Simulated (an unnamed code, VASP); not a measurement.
# Cross-check of Ti3Nb5C8 between VASP and the unnamed code, part 2 of 3

Wanted: the spread between two codes on one cell, functional and k mesh. Of the first pair: The structure shown is frame 19 of the unnamed code's trajectory.

VASP 6.6.1 and the unnamed code.

So far: The structure; the unnamed code: dynamics, PBE.

## (3) VASP: single point, PBE, pair 1

Level of this step: PBE; plane waves and PAW (Nb_sv, C, Ti_sv) (VASP).

The same cell, functional, mesh and smearing now go to VASP, with its own data sets.

Lines of VASP's logs that name or quote its potential files are left out.

Contents of INCAR:

```
SYSTEM = Ti3Nb5C8
PREC = Accurate
ENCUT = 520
EDIFF = 1E-06
NELM = 120
ISMEAR = 0
SIGMA = 0.05
LREAL = Auto
ALGO = Normal
GGA = PE
NBANDS = 312
LASPH = .TRUE.
LORBIT = 11
LWAVE = .FALSE.
LCHARG = .FALSE.
ISIF = 2
GGA_COMPAT = .FALSE.
EFERMI = MIDGAP
NCORE = 2
```

Contents of POSCAR:

```
Ti3Nb5C8
1.0
    8.8336000000      0.0000000000      0.0000000000
    0.0000000000      8.8336000000      0.0000000000
    0.0000000000      0.0000000000      8.8336000000
Nb C Ti
20 32 12
Direct
    0.9954152327      0.9953925919      0.9999660388
    0.0016754211      0.2513244883      0.2506905452
    0.2465472740      0.0017886252      0.2473057417
    0.2507924289      0.2557960514      0.9974189458
    0.0000452817      0.0021848397      0.5030338707
    0.0063847129      0.2476340337      0.7446114834
    0.2507924289      0.2546979714      0.4962303025
    0.9982340156      0.5085695526      0.9970680130
    0.0005547002      0.7500679225      0.2473057417
    0.2506226227      0.5021508785      0.2485736280
    0.2500905633      0.7517886252      0.9949284550
    0.0055017207      0.4944869589      0.5013924108
    0.2502716899      0.7496490672      0.5023772867
    0.7455963594      0.9993660569      0.2433775584
    0.7503056512      0.2541885528      0.0040753487
    0.4983925014      0.2483358993      0.7389512769
    0.7480981706      0.0068941315      0.7546300489
    0.5030451911      0.5026716175      0.9966151965
    0.5009509147      0.4943737548      0.4899701141
    0.7465585945      0.7487660750      0.5047206122
    0.2689050897      0.9942152690      0.9962189821
    0.2469208477      0.2509961963      0.2605506249
    0.9963661474      0.9878531969      0.2657466944
    0.9955057961      0.2486415504      0.0048790980
    0.2567130049      0.9963435066      0.5026263358
    0.2591016120      0.2444982793      0.7649429451
    0.9971698968      0.0033734831      0.7699918493
    0.9909097084      0.2617053070      0.4957435247
    0.2711352110      0.5040866691      0.0018678681
    0.2680900199      0.7465812353      0.2517546640
    0.0094299040      0.4921775946      0.2636071364
    0.0084110668      0.7460152146      0.9974415867
    0.2669240174      0.4944190364      0.5065545191
    0.2382154501      0.7427436153      0.7591242529
    0.9863475820      0.5017093824      0.7720748053
    0.0115468212      0.7541319507      0.5160410252
    0.7344344322      0.9978151603      0.0106072270
    0.7588638834      0.2451661837      0.2665844050
    0.5076639196      0.0031357544      0.2455397573
    0.5119996377      0.2512452454      0.0158712190
    0.7565998008      0.9999320775      0.4995471835
    0.7607996740      0.2421323130      0.7602110125
    0.5019471110      0.0058526535      0.7462642637
    0.5006339431      0.2473963050      0.4983698605
    0.7599393226      0.4983585401      0.0134826118
    0.7360306104      0.7390644811      0.2542564753
    0.5118751132      0.4999773592      0.2430379460
    0.5133467669      0.7574714726      0.0060337801
    0.7513810904      0.5058979352      0.5061356638
    0.7434341605      0.7502830103      0.7644674878
    0.5004528165      0.5080827749      0.7447926100
    0.5000679225      0.7462076617      0.4956642818
    0.2489245608      0.0057054881      0.7338797319
    0.0047772143      0.7414870494      0.7468189640
    0.2423474008      0.5012792067      0.7574941134
    0.4902757653      0.9848872487      0.0044149611
    0.5023206847      0.2566564028      0.2446794059
    0.5088299221      0.9933209563      0.4854759102
    0.7369136026      0.2476113929      0.4986641913
    0.4964793516      0.7501698062      0.2409776309
    0.7494000181      0.5050149429      0.2614109763
    0.7511546821      0.7446001630      0.0103921391
    0.4865853106      0.7429473827      0.7511773229
    0.7571658214      0.4999660388      0.7455623981
```

Contents of KPOINTS:

```
Automatic mesh
0
Gamma
1 1 1
0 0 0
```

Potentials, in the order of the species: Nb_sv, C and Ti_sv (PBE family, release 64).

Run with:

```bash
$ mpirun -np 8 vasp_gam
```

Numbers of over 12 decimals in the logs are rounded to 6 here.

Log:

```text
[banner, memory and clock lines left out]
running    8 mpi-ranks, on    1 nodes
[...]
LDA part: xc-table for (Slater+PW92), standard interpolation
 POSCAR, INCAR and KPOINTS ok, starting setup
[...]
entering main loop
       N       E                     dE             d eps       ncg     rms          rms(c)
DAV:   1     0.113002454332E+05    0.11300E+05   -0.28711E+05   624   0.207E+03
DAV:   2     0.160482331201E+04   -0.96954E+04   -0.94513E+04   648   0.812E+02
DAV:   3    -0.423397571167E+03   -0.20282E+04   -0.18779E+04   928   0.320E+02
DAV:   4    -0.750127858369E+03   -0.32673E+03   -0.31999E+03   920   0.117E+02
[...]
DAV:  18    -0.630829266311E+03    0.63428E-05   -0.55841E-05   928   0.241E-02    0.113E-02
DAV:  19    -0.630829267245E+03   -0.93447E-06   -0.10293E-05   728   0.109E-02    0.766E-03
DAV:  20    -0.630829267267E+03   -0.21639E-07   -0.34937E-06   592   0.713E-03
   1 F= -.63082927E+03 E0= -.63082927E+03  d E =-.132555E-07
```

Parts of OUTCAR (step 3):

```text
  Total       21.8297300     14.3929871     31.2837710     -0.5579174      0.4792932     -1.9035284
  in kB       50.7394502     33.4540212     72.7137415     -1.2967829      1.1140346     -4.4244241
  external PRESSURE =      52.3024043 kB  Pullay stress =       0.0000000 kB

 POSITION                                       TOTAL-FORCE (eV/Angst)
 -----------------------------------------------------------------------------------
      8.79310      8.79290      8.83330         0.473847      0.157017      0.213589
      0.01480      2.22010      2.21450        -0.677666     -0.520417     -0.280644
      2.17790      0.01580      2.18460         1.123349     -0.659273      0.175844
      2.21540      2.25960      8.81080         0.423152     -1.290381      0.838037
      0.00040      0.01930      4.44360        -0.364720     -0.407002      0.102419
      0.05640      2.18750      6.57760        -0.777406      0.519103      0.823204
      2.21540      2.24990      4.38350         0.285413     -1.269825      0.552714
      8.81800      4.49250      8.80770         0.199193     -1.707634      1.635628
      0.00490      6.62580      2.18460         0.086330     -0.807264      1.028046
      2.21390      4.43580      2.19580         0.817731     -0.082506     -0.089473
      2.20920      6.64100      8.78880         0.514793     -0.044636      0.266532
      0.04860      4.36810      4.42910        -0.562148      1.806100      0.528179
      2.21080      6.62210      4.43780         0.790996     -0.170272     -0.415432
      6.58630      8.82800      2.14990         0.090566     -0.581838      1.031242
[...]
-----------------------------------------------------------------------------------
    total drift:                                0.023359      0.009949     -0.025509

  FREE ENERGIE OF THE ION-ELECTRON SYSTEM (eV)
  ---------------------------------------------------
  free  energy   TOTEN  =      -630.8292672669 eV

  energy  without entropy=     -630.8292672537  energy(sigma->0) =     -630.82926726

[... 1 further part left out ...]
```

The run ends at a pressure of 5.23 GPa, with forces up to 3.6 eV/Å.

## (4) Comparison

Known differences besides the potentials themselves: the cutoff is 420 eV in the unnamed code and 520 eV in VASP (PREC = Accurate, projectors in real space). Total energies have different zeros and are not compared.

Forces on 10 of the 64 atoms, those with the largest forces and the largest differences (eV/Å; atoms numbered as in POSCAR):

| atom | unnamed code x, y, z | VASP x, y, z |
| --- | --- | --- |
| Nb17 | -1.256, -2.297, -0.728 | -1.255, -2.285, -0.722 |
| C21 | -2.691, 1.083, 0.507 | -2.710, 1.077, 0.521 |
| C28 | 0.844, -1.946, 1.770 | 0.854, -1.942, 1.774 |
| C29 | -2.599, -0.522, 0.222 | -2.586, -0.522, 0.239 |
| C33 | -2.338, 0.873, 0.467 | -2.323, 0.875, 0.450 |
| C35 | 2.102, -0.108, -2.884 | 2.107, -0.127, -2.864 |
| C38 | -1.178, 0.762, -0.907 | -1.160, 0.744, -0.928 |
| C44 | 0.396, -0.474, -0.014 | 0.371, -0.456, 0.006 |
| C46 | 2.136, 0.932, 0.424 | 2.142, 0.956, 0.447 |
| Ti56 | 2.009, 1.903, -1.310 | 2.019, 1.914, -1.312 |

The forces differ by 10 meV/Å r.m.s., which is 1.0 % of the r.m.s. force of 1.026 eV/Å (both taken over all components).

## (5) the unnamed code: dynamics, PBE

One frame of this run of dynamics is then solved in both programs, so the motion causes no difference.

The structure compared here is frame 38 of the unnamed code's trajectory.

This is the run of step 2 again, met here at its other cell.

## (6) VASP: single point, PBE, pair 2

The same cell, functional, mesh and smearing now go to VASP, with its own data sets.

INCAR is that of step 3.

Contents of POSCAR:

```
Ti3Nb5C8
1.0
    8.8336000000      0.0000000000      0.0000000000
    0.0000000000      8.8336000000      0.0000000000
    0.0000000000      0.0000000000      8.8336000000
Nb C Ti
20 32 12
Direct
    0.9941926281      0.9915210107      0.0042338345
    0.9998867959      0.2497962326      0.2487094729
    0.2526036950      0.9999773592      0.2448265713
    0.2506679044      0.2557847310      0.9989358812
    0.9950190183      0.0018565477      0.5074035501
    0.0092034957      0.2443963956      0.7410002717
    0.2515848578      0.2507131860      0.4961170984
    0.9923247600      0.5120222786      0.0034414055
    0.0057847310      0.7454718348      0.2472604601
    0.2483472197      0.5015395762      0.2462189821
    0.2481208114      0.7535998913      0.9883399746
    0.0055696432      0.4964001087      0.5032489585
    0.2494566202      0.7478378011      0.5080035320
    0.7440681036      0.0026942583      0.2440681036
    0.7483019381      0.2595770694      0.0092714182
    0.4968529252      0.2493094548      0.7366645535
    0.7419851476      0.0034640464      0.7603694983
    0.5076299583      0.5044602427      0.9869928455
    0.5090110487      0.4957322043      0.4833137113
    0.7430832277      0.7409097084      0.5073469480
    0.2401285999      0.0111392864      0.0070186560
    0.2675579605      0.2490038037      0.2544602427
    0.0008377106      0.0021735193      0.2604147799
    0.0134033690      0.2439322586      0.0133467669
    0.2474868683      0.0010188372      0.5141278754
    0.2499320775      0.2483698605      0.7419964680
    0.0153844412      0.9862796595      0.7613543742
    0.0007131860      0.2383965767      0.5141052346
    0.2371966129      0.4986868321      0.0120449194
    0.2459586126      0.7485849484      0.2592148162
    0.9907059410      0.4999094367      0.2640033508
    0.9864494657      0.7540413874      0.0068601703
    0.2471698968      0.5037130955      0.5205239087
    0.2680447383      0.7639127875      0.7536451730
    0.0118524724      0.4944529976      0.7512339250
    0.9976000725      0.7466265169      0.5031017932
    0.7573016664      0.9985736280      0.9982000543
    0.7438303749      0.2629731933      0.2593506611
    0.4941247057      0.0013810904      0.2587959609
    0.5037470567      0.2546413693      0.0008943126
    0.7468302844      0.0036112117      0.5143656041
    0.7515735374      0.2613090926      0.7598940409
    0.4953133490      0.9987660750      0.7595997102
    0.5030791523      0.2395852201      0.4932983155
    0.7522074805      0.4970906539      0.0205465495
    0.7662334722      0.7450076979      0.2571545010
    0.5096563123      0.5059318964      0.2607204311
    0.5039395037      0.7437511320      0.9924040029
    0.7621807644      0.4851362978      0.5079469299
    0.7465133128      0.7394946568      0.7594412244
    0.5083997464      0.4881135664      0.7612638109
    0.5014603333      0.7565545191      0.5051394675
    0.2481887339      0.0054564391      0.7341853831
    0.9988792791      0.7417247781      0.7519131498
    0.2498188734      0.4968529252      0.7581054157
    0.4895059772      0.9850230936      0.0029206665
    0.5036791342      0.2623505705      0.2459812534
    0.5106072270      0.9873777395      0.4840948198
    0.7352381815      0.2489811628      0.4992075711
    0.4927549357      0.7535546097      0.2432530339
    0.7533734831      0.5012565658      0.2639920304
    0.7444643181      0.7401738815      0.0126109400
    0.4926643724      0.7421436334      0.7404229306
    0.7564752762      0.4962642637      0.7410908350
```

KPOINTS is that of step 3.

Run with:

```bash
$ mpirun -np 8 vasp_gam
```

Log:

```text
[... set-up lines as in an earlier step ...]
 entering main loop
       N       E                     dE             d eps       ncg     rms          rms(c)
DAV:   1     0.112286023042E+05    0.11229E+05   -0.28745E+05   624   0.208E+03
DAV:   2     0.158781192691E+04   -0.96408E+04   -0.94017E+04   648   0.815E+02
DAV:   3    -0.431528436298E+03   -0.20193E+04   -0.18705E+04   928   0.316E+02
DAV:   4    -0.749465351071E+03   -0.31794E+03   -0.31157E+03   904   0.116E+02
[...]
DAV:  18    -0.630610166786E+03    0.99001E-05   -0.67883E-05   952   0.258E-02    0.157E-02
DAV:  19    -0.630610164865E+03    0.19205E-05   -0.18253E-05   752   0.149E-02    0.921E-03
DAV:  20    -0.630610164307E+03    0.55874E-06   -0.64294E-06   680   0.895E-03
   1 F= -.63061016E+03 E0= -.63061016E+03  d E =-.331744E-15
```

Hardware: 8 MPI ranks of AMD EPYC 7R43 (Zen 3), shared host.

Parts of OUTCAR (step 6):

```text
  Total       18.6520113     11.9611810     41.9812311     -0.3700426      0.1733318     -0.4939142
  in kB       43.3533900     27.8017066     97.5781463     -0.8601004      0.4028799     -1.1480187
  external PRESSURE =      56.2444143 kB  Pullay stress =       0.0000000 kB

 POSITION                                       TOTAL-FORCE (eV/Angst)
 -----------------------------------------------------------------------------------
      8.78230      8.75870      0.03740         0.558379      0.919667     -1.011006
      8.83260      2.20660      2.19700        -0.149046     -0.103122      0.545303
      2.23140      8.83340      2.16270        -0.406818     -0.076569      0.811673
      2.21430      2.25950      8.82420         1.104128     -0.846738     -0.318506
      8.78960      0.01640      4.48220        -0.551990     -1.880428     -0.932101
      0.08130      2.15890      6.54570        -1.671094      0.462293      2.616194
      2.22240      2.21470      4.38250         0.954882      0.107852     -0.528271
      8.76580      4.52300      0.03040         0.224416     -1.776064     -0.886030
      0.05110      6.58520      2.18420        -0.859774      1.053498      1.221374
      2.19380      4.43040      2.17500         0.373861     -0.042188      0.999545
      2.19180      6.65700      8.73060         0.692306     -0.386414      0.843628
      0.04920      4.38500      4.44550        -0.462470      0.546188      0.154383
      2.20360      6.60610      4.48750         0.332270      0.284544     -0.560800
      6.57280      0.02380      2.15600         0.368550     -0.484371      0.656252
[...]
-----------------------------------------------------------------------------------
    total drift:                               -0.006177      0.001971     -0.020038

  FREE ENERGIE OF THE ION-ELECTRON SYSTEM (eV)
  ---------------------------------------------------
  free  energy   TOTEN  =      -630.6101643066 eV

  energy  without entropy=     -630.6101643066  energy(sigma->0) =     -630.61016431

[... 1 part as in an earlier step ...]

[... 2 further parts left out ...]
[key lines of the parts left out:]
E-fermi :  11.6538
```

The run ends at a pressure of 5.62 GPa, with forces up to 3.8 eV/Å.

## (7) Side by side

Forces on 10 of the 64 atoms, those with the largest forces and the largest differences (eV/Å; atoms numbered as in POSCAR):

| atom | unnamed code x, y, z | VASP x, y, z |
| --- | --- | --- |
| Nb6 | -1.681, 0.462, 2.631 | -1.671, 0.462, 2.616 |
| Nb19 | -1.337, 1.130, 3.401 | -1.336, 1.131, 3.390 |
| C29 | 1.877, 0.929, -1.359 | 1.873, 0.927, -1.334 |
| C34 | -2.476, -1.466, 0.138 | -2.485, -1.462, 0.148 |
| C37 | -1.967, -0.067, 1.672 | -1.950, -0.048, 1.670 |
| C38 | 1.039, -1.575, 0.142 | 1.056, -1.592, 0.124 |
| C44 | -0.241, 0.614, 0.725 | -0.271, 0.629, 0.743 |
| C48 | -0.443, 1.230, 1.214 | -0.462, 1.199, 1.205 |
| Ti53 | 1.263, -0.523, 2.192 | 1.265, -0.526, 2.199 |
| Ti58 | -1.238, 1.330, 1.926 | -1.252, 1.340, 1.935 |

The forces differ by 10 meV/Å r.m.s., which is 1.0 % of the r.m.s. force of 1.042 eV/Å (both taken over all components).

## (8) the unnamed code: dynamics, PBE

One frame of this run of dynamics is then solved in both programs, so the motion causes no difference.

The structure compared here is frame 57 of the unnamed code's trajectory.

This is the run of step 2 again, met here at its other cell.

(Continued in part 3 of 3.)

[Lines on the potential files, build, host, timing and source positions are cut from VASP's logs without a mark.]

[Logs are printed without paths, hosts, clocks, repeated set-up lines and the standing remarks that a program may print on its own settings, such as how far it seeks lower states.]

[Hosts, paths, dates, database ids (printed as entryN), source tags and the programs' standing remarks are cut or masked in the printed files.]

[VASP runs that did not converge can be left out without a line of their own.]
